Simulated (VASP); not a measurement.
# CaZrN2 (P4/mmm) in VASP: further runs, part 2 of 2

VASP 6.6.1. The steps go on from the part before.

**3. Relaxation of cell and atoms, PBE**

This run uses another cell than the first one, of 14.83 Å³/atom.

INCAR reads:

```
SYSTEM = CaZrN2
PREC     = Accurate       ! precision mode
ENCUT    = 600            ! plane-wave cutoff, eV
EDIFF    = 1E-6           ! SCF threshold, eV
ISMEAR   = -1             ! smearing method
SIGMA    = 0.02           ! smearing width, eV
LREAL    = .FALSE.        ! projectors in reciprocal space
LASPH    = .TRUE.         ! aspherical terms in the spheres
NELM     = 100            ! most SCF steps
ALGO     = Normal         ! electronic algorithm
ISIF     = 3              ! what is computed and relaxed
LWAVE    = .FALSE.        ! write WAVECAR
LCHARG   = .FALSE.        ! write CHGCAR
GGA      = PE             ! functional
IBRION   = 2              ! ionic algorithm
NSW      = 80             ! ionic steps
EDIFFG   = -0.005         ! ionic threshold
```

KPOINTS reads:

```
Automatic mesh
0
G
  6 6 6
  0 0 0
```

POSCAR reads:

```
CaZrN2
1.0
    3.4747050451      0.0000000000      0.0000000000
    0.0000000000      3.4747050451      0.0000000000
    0.0000000000      0.0000000000      4.9139750000
Ca N Zr
1 2 1
Direct
    0.0000000000      0.0000000000      0.0000000000
    0.0000000000      0.0000000000      0.5000000000
    0.5000000000      0.5000000000      0.0000000000
    0.5000000000      0.5000000000      0.5000000000
```

Potentials or basis: VASP PAW PBE potentials, release 64 (Ca_sv, N, Zr_sv).

On the command line:

```bash
> cat potpaw_PBE.64/Ca_sv/POTCAR potpaw_PBE.64/N/POTCAR potpaw_PBE.64/Zr_sv/POTCAR > POTCAR
> mpirun -np 1 vasp_std > vasp.out
```

OUTCAR:

```text
SYSTEM = CaZrN2
   PREC = Accurate
   ENCUT = 600
   EDIFF = 1E-6
   ISMEAR = -1
   LREAL = .FALSE.
   LASPH = .TRUE.
   NELM = 100
   ISIF = 3
   GGA = PE
   IBRION = 2
   NSW = 80
   EDIFFG = -0.005

 ion  position               nearest neighbor table
   1  0.000  0.000  0.000-   2 2.46   2 2.46   3 2.46   3 2.46   3 2.46   3 2.46   4 3.47   4 3.47
                             4 3.47   4 3.47   4 3.47   4 3.47   4 3.47   4 3.47
   2  0.000  0.000  0.500-   1 2.46   1 2.46   4 2.46   4 2.46   4 2.46   4 2.46
   3  0.500  0.500  0.000-   4 2.46   4 2.46   1 2.46   1 2.46   1 2.46   1 2.46
   4  0.500  0.500  0.500-   3 2.46   3 2.46   2 2.46   2 2.46   2 2.46   2 2.46   1 3.47   1 3.47
                             1 3.47   1 3.47   1 3.47   1 3.47   1 3.47   1 3.47

  LATTYP: Found a simple tetragonal cell.
 ALAT       =     3.4747050451
 C/A-ratio  =     1.4142135624

  Lattice vectors:

 A1 = (   3.4747050451,   0.0000000000,   0.0000000000)
 A2 = (   0.0000000000,   3.4747050451,   0.0000000000)
 A3 = (   0.0000000000,   0.0000000000,   4.9139750000)

Analysis of symmetry for initial positions (statically):
=====================================================================
 Subroutine PRICEL returns:
 Original cell was already a primitive cell.

 Routine SETGRP: Setting up the symmetry group for a
 simple tetragonal supercell.

 Subroutine GETGRP returns: Found 16 space group operations
 (whereof 16 operations were pure point group operations)
 out of a pool of 16 trial point group operations.

The static configuration has the point symmetry D_4h.

Analysis of symmetry for dynamics (positions and initial velocities):
=====================================================================
 Subroutine PRICEL returns:
 Original cell was already a primitive cell.

 Routine SETGRP: Setting up the symmetry group for a
[... 130 lines left out ...]
     AMIX_MAG =   1.60;   BMIX_MAG =  1.00
  volume/ion in A,a.u.               =      14.83       100.09
  Fermi-wavevector in a.u.,A,eV,Ry     =   1.332606  2.518261 24.161766  1.775840
  Thomas-Fermi vector in A             =   2.461528
   LORBIT       =      0    0 simple, 1 ext, 2 COOP (PROOUT), +10 PAW based schemes
   GGA     = PE    functional components
   LHFCALC =     F    Hartree Fock is set to
   AEXX    =    0.0000 exact exchange contribution
   IVDW    =     0    specifies the selected vdW correction
   LEPSILON=     F    determine dielectric tensor
   LRPA    =     F    only Hartree local field effects (RPA)
 conjugate gradient relaxation of ions
 non-spin polarized calculation
  energy-cutoff  :      600.00
  volume of cell :       59.33
 maximum number of plane-waves:      1999
 NGX is ok and might be reduce to    28
   NGX = 13   NGY = 13   NGZ = 19

--------------------------------------- Ionic step        1  -------------------------------------------

 number of electron      32.0000004 magnetization

 Free energy of the ion-electron system (eV)
  ---------------------------------------------------
  ext. energy  EPLUGINS =         0.00000000
  ---------------------------------------------------
  free energy    TOTEN  =       -31.86175461 eV

  energy without entropy =      -31.86089621  energy(sigma->0) =      -31.86132541

------------------------ aborting loop because EDIFF is reached ----------------------------------------

  FORCE on cell =-STRESS in cart. coord.  units (eV):
  Direction    XX          YY          ZZ          XY          YZ          ZX
  --------------------------------------------------------------------------------------
  -------------------------------------------------------------------------------------
  Total       -5.5576023     -5.5576023     -7.5761970      0.0000000     -0.0000000      0.0000000
  in kB     -150.0822086   -150.0822086   -204.5940546      0.0000000     -0.0000000      0.0000000
  external PRESSURE =    -168.2528239 kB  Pullay stress =       0.0000000 kB
[... 253 lines left out ...]
--------------------------------------- Ionic step        8  -------------------------------------------

 number of electron      31.9999998 magnetization

 Free energy of the ion-electron system (eV)
  ---------------------------------------------------
  ext. energy  EPLUGINS =         0.00000000
  ---------------------------------------------------
  free energy    TOTEN  =       -32.28849715 eV

  energy without entropy =      -32.28785204  energy(sigma->0) =      -32.28817459

 E-fermi :   6.5701     XC(G=0): -11.5163

 val. band max:        6.5405224974   @ k =   0.1667   0.1667   0.0000
 cond. band min:       6.6196743676   @ k =   0.0000   0.0000   0.0000
 fundamental gap:      0.0791518703
 Fermi energy:         6.5700826214

 k-point     1 :       0.0000    0.0000    0.0000
  band No.  band energies     occupation
      1     -42.2191      2.00000
      2     -30.9279      2.00000
      3     -20.1521      2.00000
      4     -20.1241      2.00000
      5     -20.1241      2.00000
      6     -12.2525      2.00000
[... 541 lines left out ...]
     19      10.5841      0.00000
     20      12.9080      0.00000

 [... further k-points ...]
[... 5 lines left out ...]
  --------------------------------------------------------------------------------------
  -------------------------------------------------------------------------------------
  Total       -0.0189166     -0.0189166     -0.0153852      0.0000000     -0.0000000      0.0000000
  in kB       -0.5785189     -0.5785189     -0.4705192      0.0000000     -0.0000000      0.0000000
  external PRESSURE =      -0.5425190 kB  Pullay stress =       0.0000000 kB
[... 19 lines left out ...]
  FREE ENERGIE OF THE ION-ELECTRON SYSTEM (eV)
  ---------------------------------------------------
  free  energy   TOTEN  =       -32.2884971496 eV

  energy  without entropy=      -32.2878520355  energy(sigma->0) =      -32.28817459

 reached required accuracy - stopping structural energy minimisation
```

Wall time 2 min (1 thread of Intel Xeon 6975P-C (Granite Rapids), shared host); peak memory 0.23 GiB.

What came out:

- Free energy: -32.2885 eV
- Relaxed volume: 13.10 Å³/atom
- Relaxed cell: a = 3.357 Å, b = 3.357 Å, c = 4.650 Å, α = 90.00°, β = 90.00°, γ = 90.00°
- Space group after relaxing (to 0.1 Å): P4/mmm (No. 123)
- Energy gained by relaxing: 106.7 meV/atom
- Ionic steps: 8
- Pressure after relaxing: -0.1 GPa
- Band gap on the k mesh: zero (bands 16 and 17 overlap by 0.80 eV)

Step by step:
```tsv
step	energy change (eV)	largest force (eV/Å)	pressure (GPa)	volume (Å³)
1	0.0000	0.0000	-16.83	59.33
2	-0.0470	0.0000	24.45	46.92
3	-0.4251	0.0000	-0.25	52.40
4	-0.4253	0.0000	0.19	52.27
5	-0.4267	0.0000	0.12	52.32
6	-0.4267	0.0000	0.13	52.32
7	-0.4267	0.0000	0.12	52.32
8	-0.4267	0.0000	-0.05	52.39
```

Final structure:
```
CELL_PARAMETERS angstrom
3.35664 0.00000 0.00000
0.00000 3.35664 0.00000
0.00000 0.00000 4.64973
ATOMIC_POSITIONS crystal
Ca 0.00000 0.00000 0.00000
N 0.00000 0.00000 0.50000
N 0.50000 0.50000 0.00000
Zr 0.50000 0.50000 0.50000
```

Levels at points of the mesh, in eV from the Fermi level:
| k point | band 14 | band 15 | band 16 | band 17 | band 18 | band 19 |
| --- | --- | --- | --- | --- | --- | --- |
| (0.00, 0.00, 0.00) | -0.88 | 0.05 | 0.40 | 0.40 | 2.30 | 2.30 |
| (0.50, 0.00, 0.00) | -2.15 | -1.19 | -1.00 | 3.04 | 3.31 | 3.72 |
| (0.50, 0.50, 0.00) | -0.37 | -0.32 | -0.32 | -0.10 | -0.10 | 4.72 |
| (0.00, 0.00, 0.50) | -1.30 | -0.66 | -0.40 | -0.40 | 3.22 | 3.75 |
| (0.50, 0.00, 0.50) | -3.08 | -1.52 | -1.50 | 3.84 | 4.35 | 4.42 |
| (0.50, 0.50, 0.50) | -2.08 | -1.80 | -1.80 | 3.15 | 3.15 | 4.94 |

**4. Single point, PBE**

This run uses another cell than the first one, of 12.96 Å³/atom.

INCAR reads:

```
PREC = Accurate
ENCUT = 520
EDIFF = 1E-6
ISMEAR = -1
SIGMA = 0.02
LREAL = F
LASPH = T
NELM = 100
ALGO = Normal
ISIF = 2
LWAVE = F
LCHARG = F
GGA = PE
NBANDS = 24
```

KPOINTS reads:

```
Automatic mesh
0
Gamma
  8 8 6
```

POSCAR reads:

```
CaZrN2
1.0
    3.3491255021      0.0000000000      0.0000000000
    0.0000000000      3.3491255021      0.0000000000
    0.0000000000      0.0000000000      4.6214202076
Ca N Zr
1 2 1
Direct
    0.0000000000      0.0000000000      0.0000000000
    0.0000000000      0.0000000000      0.5000000000
    0.5000000000      0.5000000000      0.0000000000
    0.5000000000      0.5000000000      0.5000000000
```

On the command line:

```bash
> cat potpaw_PBE.64/Ca_sv/POTCAR potpaw_PBE.64/N/POTCAR potpaw_PBE.64/Zr_sv/POTCAR > POTCAR
> mpirun -np 1 vasp_std > vasp.out
```

It took 35 s on 1 thread of Intel Xeon 6975P-C (Granite Rapids), shared host; peak memory 0.22 GiB.

It converged, with:

| Item | Value |
| --- | --- |
| Free energy | -32.2600 eV |
| Pressure | 2.0 GPa |
| Band gap on the k mesh | zero (bands 16 and 17 overlap by 0.81 eV) |

Stress tensor (GPa, compression positive):
```
1.57 0.00 0.00
0.00 1.57 0.00
0.00 0.00 2.95
```

Levels at points of the mesh, in eV from the Fermi level:
```csv
k point,band 12,band 13,band 14,band 15,band 16,band 17,band 18,band 19,band 20,band 21
"(0.00, 0.00, 0.00)",-1.24,-1.24,-0.98,-0.01,0.31,0.31,2.24,2.24,3.10,3.74
"(0.50, 0.00, 0.00)",-3.48,-2.46,-2.20,-1.25,-1.10,3.00,3.26,3.69,5.39,5.76
"(0.50, 0.50, 0.00)",-2.51,-0.72,-0.43,-0.40,-0.40,-0.19,-0.19,4.73,4.90,4.92
"(0.00, 0.00, 0.50)",-2.70,-1.39,-1.39,-0.74,-0.50,-0.50,3.18,3.66,4.25,4.25
"(0.50, 0.00, 0.50)",-4.26,-3.62,-3.20,-1.63,-1.62,3.81,4.35,4.42,6.81,7.33
"(0.50, 0.50, 0.50)",-2.61,-2.61,-2.18,-1.90,-1.90,3.14,3.14,4.92,4.99,5.68
```

**5. Single point, r2SCAN**

This run uses another cell than the first one, of 12.96 Å³/atom.

POSCAR is that of step 4.

INCAR.step1 reads:

```
PREC = Accurate ; ENCUT = 520
ISMEAR = -1 ; SIGMA = 0.02
LREAL = False ; LASPH = True
NELM = 100 ; NBANDS = 24
GGA = PE ; ALGO = Normal
EDIFF = 1E-4 ; LWAVE = True
LCHARG = False
```

INCAR.step2 reads:

```
PREC = Accurate ; ENCUT = 520
EDIFF = 1E-7 ; ISMEAR = -1
SIGMA = 0.02 ; LREAL = False
LASPH = True ; NELM = 100
ALGO = Normal ; ISIF = 2
LWAVE = False ; LCHARG = True
METAGGA = R2SCAN ; LMIXTAU = True
LELF = True ; LVHAR = True
NBANDS = 24 ; ISTART = 1
```

KPOINTS is that of step 4.

On the command line:

```bash
> cat potpaw_PBE.64/Ca_sv/POTCAR potpaw_PBE.64/N/POTCAR potpaw_PBE.64/Zr_sv/POTCAR > POTCAR
> cp INCAR.step1 INCAR
> mpirun -np 1 vasp_std > vasp.out
> cp INCAR.step2 INCAR
> mpirun -np 1 vasp_std > vasp.out
```

It took 2.5 min on 1 thread of Intel Xeon 6975P-C (Granite Rapids), shared host; peak memory 0.22 GiB.

It converged, with:

* Free energy: -54.1457 eV
* Pressure: 0.9 GPa
* Band gap on the k mesh: zero (bands 16 and 17 overlap by 0.83 eV)

Stress tensor (GPa, compression positive):
```
0.76 0.00 0.00
0.00 0.76 0.00
0.00 0.00 1.11
```

Levels at points of the mesh, in eV from the Fermi level:
```
           k point  band 13  band 14  band 15  band 16  band 17  band 18  band 19  band 20
(0.00, 0.00, 0.00)    -1.43    -0.83    -0.12     0.29     0.29     2.43     2.43     3.24
(0.50, 0.00, 0.00)    -2.52    -2.31    -1.34    -1.16     3.18     3.46     3.91     5.65
(0.50, 0.50, 0.00)    -0.86    -0.53    -0.46    -0.46     0.01     0.01     4.91     5.09
(0.00, 0.00, 0.50)    -1.58    -1.58    -0.60    -0.54    -0.54     3.31     4.09     4.48
(0.50, 0.00, 0.50)    -3.89    -3.41    -1.73    -1.70     4.02     4.58     4.67     7.33
(0.50, 0.50, 0.50)    -2.81    -2.35    -1.93    -1.93     3.36     3.36     5.11     5.17
```

Caveat: the PAW data sets were made with another functional, which shifts forces and pressure a little.

**6. Overview**

| task | level | cell | k mesh | cutoff (eV) | gap on the mesh (eV) | pressure (GPa) |
| --- | --- | --- | --- | --- | --- | --- |
| single point | PBE | a = 3.354, b = 3.354, c = 4.644 Å, 4 atoms | 6 × 6 × 6 | 520 | none | 0.5 |
| relaxation of cell and atoms | PBE | relaxed from a = 3.475, b = 3.475, c = 4.914 Å, 4 atoms | 6 × 6 × 6 | 600 | none | -0.1 |
| single point | PBE | a = 3.349, b = 3.349, c = 4.621 Å, 4 atoms | 8 × 8 × 6 | 520 | none | 2.0 |
| single point | r2SCAN | a = 3.349, b = 3.349, c = 4.621 Å, 4 atoms | 8 × 8 × 6 | 520 | none | 0.9 |

Alike in all rows: potentials or basis VASP PAW PBE potentials, release 64 (Ca_sv, N, Zr_sv); no spin polarisation; smearing fermi-dirac 0.02 eV.

Caveats: the PAW data sets were made with another functional, which shifts forces and pressure a little (at least some runs).

Absolute energies hang on the potentials; compare differences alone.
